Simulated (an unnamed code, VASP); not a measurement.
# CoSi2 (CoSi2 strained to the junction's net) in two plane-wave programs, part 2 of 2

Wanted: the spread between two codes on one cell, functional and k mesh. The cell is generated by rule, not measured, and may not be a known phase. Of the first pair: The structure shown is the start of the unnamed-code relaxation below; VASP solves that cell, so the two are compared at the walk's first step.

VASP 6.6.1 and the unnamed code.

So far: The structure; the unnamed code: relaxation, PBE; VASP: single point, PBE, start cell, pair 1.

### Step 3. VASP: single point, PBE, start cell, pair 1 (continued)

Level of this step: PBE, no spin polarisation; plane waves and PAW (Si, Co); invented cell (VASP).

Numbers of over 12 decimals in the logs are rounded to 6 here.

Parts of OUTCAR (step 3):

```text
ion  position               nearest neighbor table
   1  0.000  0.000  0.000-   9 2.31   7 2.34   7 2.34   7 2.34   2 2.69   6 2.69   2 2.69   6 2.69
                             6 2.69   2 2.69
   2  0.667  0.333  0.167-   8 2.31   7 2.34   7 2.34   7 2.34   3 2.69   1 2.69   1 2.69   3 2.69
                             1 2.69   3 2.69
   3  0.333  0.667  0.333-   7 2.31   8 2.34   8 2.34   8 2.34   2 2.69   4 2.69   2 2.69   4 2.69
                             2 2.69   4 2.69
   4  0.000  0.000  0.500-   9 2.31   8 2.34   8 2.34   8 2.34   5 2.69   3 2.69   5 2.69   5 2.69
                             3 2.69   3 2.69
   5  0.667  0.333  0.667-   8 2.31   9 2.34   9 2.34   9 2.34   6 2.69   6 2.69   6 2.69   4 2.69
                             4 2.69   4 2.69
   6  0.333  0.667  0.833-   7 2.31   9 2.34   9 2.34   9 2.34   5 2.69   5 2.69   5 2.69   1 2.69
                             1 2.69   1 2.69
   7  0.333  0.667  0.083-   3 2.31   6 2.31   2 2.34   1 2.34   2 2.34   1 2.34   1 2.34   2 2.34

  LATTYP: Found a hexagonal cell.
 ALAT       =     3.8200000000
 C/A-ratio  =     2.4168876963

 Subroutine GETGRP returns: Found 12 space group operations
 (whereof  6 operations were pure point group operations)

The static configuration has the point symmetry C_3v.
 The point group associated with its full space group is D_3d.

 Found     50 irreducible k-points:

   k-points           NKPTS =     50   k-points in BZ     NKDIM =     50   number of bands    NBANDS=     34

   dimension x,y,z NGX =    28 NGY =   28 NGZ =   70
   dimension x,y,z NGXF=    56 NGYF=   56 NGZF=  140

   ENCUT  =  520.0 eV  38.22 Ry    6.18 a.u.   7.10  7.10 17.17*2*pi/ulx,y,z

   NELECT =      51.0000    total number of electrons

 k-points in reciprocal lattice and weights: Automatic mesh
   0.00000000  0.00000000  0.00000000       0.002
   0.08333333 -0.00000000  0.00000000       0.014
   0.16666667 -0.00000000  0.00000000       0.014
   0.25000000  0.00000000  0.00000000       0.014
   0.33333333 -0.00000000  0.00000000       0.014
   0.41666667  0.00000000  0.00000000       0.014
   0.50000000  0.00000000  0.00000000       0.007
   0.08333333  0.08333333  0.00000000       0.014
   0.16666667  0.08333333  0.00000000       0.028
[...]
-0.25000000 -0.41666667  0.33333333       0.028
   0.33333333  0.33333333  0.33333333       0.009

 average (electrostatic) potential at core
       1 -79.6325       2 -79.6325       3 -79.6325       4 -79.6325       5 -79.6325
       6 -79.6325       7 -78.4089       8 -78.4089       9 -78.4090

 E-fermi :   9.9179

 k-point     1 :       0.0000    0.0000    0.0000
  band No.  band energies     occupation
    ...
     16       7.9631      2.00000
     17       8.0604      2.00000
     18       8.0604      2.00000
     19       8.3136      2.00000
     20       8.3136      2.00000
     21      10.3291      0.03225
     22      10.3291      0.03225
     23      10.3291      0.03224
     24      10.3291      0.03224
     25      10.5511      0.00355
    ...

 k-point     2 :       0.0833   -0.0000    0.0000
  band No.  band energies     occupation
    ...
     18       8.1945      2.00000
     19       8.2536      2.00000
     20       8.2625      2.00000
     21       9.6799      1.83069
     22       9.8290      1.41746
     23      10.3238      0.03397
     24      10.5938      0.00232
     25      10.6405      0.00145
     26      12.0075      0.00000
     27      12.1568      0.00000
    ...

 k-point     3 :       0.1667   -0.0000    0.0000
  band No.  band energies     occupation
    ...
     19       8.3222      2.00000
     20       8.3562      2.00000
     21       9.1389      1.99917
     22       9.2897      1.99627
     23       9.8607      1.27856
     24      10.2875      0.04844
     25      10.5021      0.00579
     26      11.3947      0.00000
     27      11.4271      0.00000
     28      11.8523      0.00000
    ...

  Total       -2.2502839     -2.2502838      0.5253910      0.0000000      0.0000000      0.0000000
  in kB      -30.9008695    -30.9008687      7.2146630      0.0000000      0.0000000      0.0000000
  external PRESSURE =     -18.1956918 kB  Pullay stress =       0.0000000 kB

  energy-cutoff  :      520.00
  volume of cell :      116.67
      direct lattice vectors                 reciprocal lattice vectors
     3.820000000  0.000000000  0.000000000     0.261780105  0.151138816  0.000000000
    -1.910000000  3.308217000  0.000000000     0.000000000  0.302277632  0.000000000
     0.000000000  0.000000000  9.232511000     0.000000000  0.000000000  0.108312896

 POSITION                                       TOTAL-FORCE (eV/Angst)
 -----------------------------------------------------------------------------------
      0.00000      0.00000      0.00000         0.000000      0.000000      0.142866
      1.91000      1.10274      1.53875        -0.000000      0.000000     -0.142866
     -0.00000      2.20548      3.07750         0.000000      0.000000      0.142866
      0.00000      0.00000      4.61626        -0.000000      0.000000     -0.142866
      1.91000      1.10274      6.15501         0.000000     -0.000000      0.142866
     -0.00000      2.20548      7.69376        -0.000000     -0.000000     -0.142866
     -0.00000      2.20548      0.76938         0.000000      0.000000     -0.000000
      1.91000      1.10274      3.84688         0.000000     -0.000000     -0.000000
      0.00000      0.00000      6.92438         0.000000     -0.000000     -0.000000
 -----------------------------------------------------------------------------------
    total drift:                                0.000000     -0.000000      0.000014

  FREE ENERGIE OF THE ION-ELECTRON SYSTEM (eV)
  ---------------------------------------------------
  free  energy   TOTEN  =       -57.9376044352 eV

  energy  without entropy=      -57.8388293950  energy(sigma->0) =      -57.88821692

 total charge
# of ion       s       p       d       tot
------------------------------------------
    1        0.718   0.865   0.000   1.582
    2        0.718   0.865   0.000   1.582
    3        0.718   0.865   0.000   1.582
    4        0.718   0.865   0.000   1.582
    5        0.718   0.865   0.000   1.582
    6        0.718   0.865   0.000   1.582
    7        0.534   0.705   7.583   8.822
    8        0.534   0.705   7.583   8.822
    9        0.534   0.705   7.583   8.822
--------------------------------------------------
tot          5.910   7.302  22.748  35.960

[... 3 further parts left out ...]
```

This run has no spin polarisation, so a moment on Co, if there is one, isn't seen. Its electron count is odd, so without a moment it is a metal by construction.

### Step 4. Differences

Known differences besides the potentials themselves: the data sets hold 75 valence electrons in the unnamed code (on its default PAW (the set named soft_2) files) and 51 in VASP; the cutoff is 420 eV in the unnamed code and 520 eV in VASP. Total energies have different zeros and are not compared.

Forces (eV/Å; atoms numbered as in POSCAR):

| atom | unnamed code x, y, z | VASP x, y, z |
| --- | --- | --- |
| Si1 | 0.000, 0.000, 0.143 | 0.000, 0.000, 0.143 |
| Si2 | 0.000, 0.000, -0.143 | 0.000, 0.000, -0.143 |
| Si3 | 0.000, 0.000, 0.143 | 0.000, 0.000, 0.143 |
| Si4 | 0.000, 0.000, -0.143 | 0.000, 0.000, -0.143 |
| Si5 | 0.000, 0.000, 0.143 | 0.000, 0.000, 0.143 |
| Si6 | 0.000, 0.000, -0.143 | 0.000, 0.000, -0.143 |
| Co7 | 0.000, 0.000, 0.000 | 0.000, 0.000, 0.000 |
| Co8 | 0.000, 0.000, 0.000 | 0.000, 0.000, 0.000 |
| Co9 | 0.000, 0.000, 0.000 | 0.000, 0.000, 0.000 |

The forces differ by 0.1 meV/Å r.m.s., which is 0.2 % of the r.m.s. force of 0.067 eV/Å (both taken over all components).

### Step 5. The unnamed code: relaxation, PBE

This run makes the geometry at which the two programs are then compared.

The structure compared here is the end of the unnamed-code relaxation.

This is the run of step 2 again, met here at its other cell.

### Step 6. VASP: single point, PBE, cell relaxed in part, pair 2

The same cell, functional, mesh and smearing now go to VASP, with its own data sets.

Contents of INCAR:

```
SYSTEM = CoSi2
PREC = Accurate
ENCUT = 600
EDIFF = 1E-06
NELM = 120
ISMEAR = -1
SIGMA = 0.1
LREAL = .FALSE.
ALGO = Normal
GGA = PE
NBANDS = 34
LASPH = .TRUE.
LORBIT = 11
LWAVE = .FALSE.
LCHARG = .FALSE.
ISIF = 2
GGA_COMPAT = .FALSE.
KPAR = 2
```

Contents of POSCAR:

```
CoSi2
1.0
    3.8200000000      0.0000000000      0.0000000000
   -1.9100000000      3.3082170425      0.0000000000
    0.0000000000      0.0000000000      9.2256180558
Si Co
6 3
Direct
    0.0000000000      0.0000000000      0.0014221755
    0.6666666667      0.3333333333      0.1652444911
    0.3333333333      0.6666666667      0.3347555089
    0.0000000000      0.0000000000      0.4985778245
    0.6666666667      0.3333333333      0.6680888422
    0.3333333333      0.6666666667      0.8319111578
    0.3333333333      0.6666666667      0.0833333333
    0.6666666667      0.3333333333      0.4166666667
    0.0000000000      0.0000000000      0.7500000000
```

Contents of KPOINTS:

```
Automatic mesh
0
Gamma
12 12 3
0 0 0
```

The projector-augmented-wave data sets are Si and Co (PBE family, release 64).

Started as:

```
$ mpirun -np 2 vasp_std
```

Output:

```text
[... set-up lines as in an earlier step ...]
 entering main loop
       N       E                     dE             d eps       ncg     rms          rms(c)
DAV:   1     0.343076697089E+03    0.34308E+03   -0.22898E+04  3400   0.168E+03
DAV:   2    -0.312215455940E+02   -0.37430E+03   -0.35933E+03  3400   0.362E+02
DAV:   3    -0.609278030774E+02   -0.29706E+02   -0.28269E+02  4086   0.115E+02
DAV:   4    -0.621641384353E+02   -0.12363E+01   -0.12241E+01  4236   0.224E+01
[...]
DAV:  14    -0.579428354886E+02    0.10352E-03   -0.36916E-04  5252   0.250E-01    0.232E-02
DAV:  15    -0.579428383192E+02   -0.28306E-05   -0.23448E-05  3846   0.240E-02    0.986E-03
DAV:  16    -0.579428389324E+02   -0.61314E-06   -0.55192E-07  2186   0.679E-03
   1 F= -.57942839E+02 E0= -.57893659E+02  d E =-.983598E-01
```

OUTCAR, selected parts (step 6):

```text
  Total       -1.8691545     -1.8691545     -0.0658540      0.0000000      0.0000000      0.0000000
  in kB      -25.6863826    -25.6863826     -0.9049820      0.0000000      0.0000000      0.0000000
  external PRESSURE =     -17.4259157 kB  Pullay stress =       0.0000000 kB

 POSITION                                       TOTAL-FORCE (eV/Angst)
 -----------------------------------------------------------------------------------
      0.00000      0.00000      0.01312        -0.000000      0.000000      0.000920
      1.91000      1.10274      1.52448         0.000000      0.000000     -0.000920
     -0.00000      2.20548      3.08833        -0.000000     -0.000000      0.000920
      0.00000      0.00000      4.59969         0.000000      0.000000     -0.000920
      1.91000      1.10274      6.16353        -0.000000     -0.000000      0.000920
     -0.00000      2.20548      7.67489         0.000000      0.000000     -0.000920
     -0.00000      2.20548      0.76880         0.000000      0.000000     -0.000000
      1.91000      1.10274      3.84401        -0.000000     -0.000000      0.000000
      0.00000      0.00000      6.91921         0.000000      0.000000      0.000000
 -----------------------------------------------------------------------------------
    total drift:                                0.000000      0.000000     -0.000000

  FREE ENERGIE OF THE ION-ELECTRON SYSTEM (eV)
  ---------------------------------------------------
  free  energy   TOTEN  =       -57.9428389324 eV

  energy  without entropy=      -57.8444791280  energy(sigma->0) =      -57.89365903

[... 1 part as in an earlier step ...]

[... 2 further parts left out ...]
[key lines of the parts left out:]
E-fermi :   9.9258
```

The run ends at a pressure of -1.74 GPa, with forces up to 9.2e-4 eV/Å.

### Step 7. Comparison

What differs besides the data sets and the points named for the pairs above, as far as they apply: the data sets hold 75 valence electrons in the unnamed code (on its default PAW (the set named soft_2) files) and 51 in VASP; the cutoff is 420 eV in the unnamed code and 600 eV in VASP; the unnamed code's pressure holds a Pulay correction, VASP's none. Total energies have different zeros and are not compared.

Compared:

| quantity | unnamed code | VASP | difference |
| --- | --- | --- | --- |
| pressure (GPa) | -1.61 | -1.74 | +0.13 |

### Step 8. Results

```
r.m.s. force difference (single point, PBE, start cell, pair 1)          : 0.12 meV/Å
difference in pressure (single point, PBE, cell relaxed in part, pair 2) : 0.13 GPa
```

In words: The difference in pressure is 0.13 GPa (single point, PBE, cell relaxed in part, pair 2), within the 1 GPa picked in this series as the mark of a large difference. The data sets hold unlike numbers of valence electrons (75 in the unnamed code and 51 in VASP), so part of the differences may come from the potentials. How closely two codes agree says nothing of how well the functional describes the real material.

[Lines on the potential files, build, host, timing and source positions are cut from VASP's logs without a mark.]

[Logs are printed without paths, hosts, clocks, repeated set-up lines and the standing remarks that a program may print on its own settings, such as how far it seeks lower states.]

[Hosts, paths, dates, database ids (printed as entryN), source tags and the programs' standing remarks are cut or masked in the printed files.]

[VASP runs that did not converge can be left out without a line of their own.]
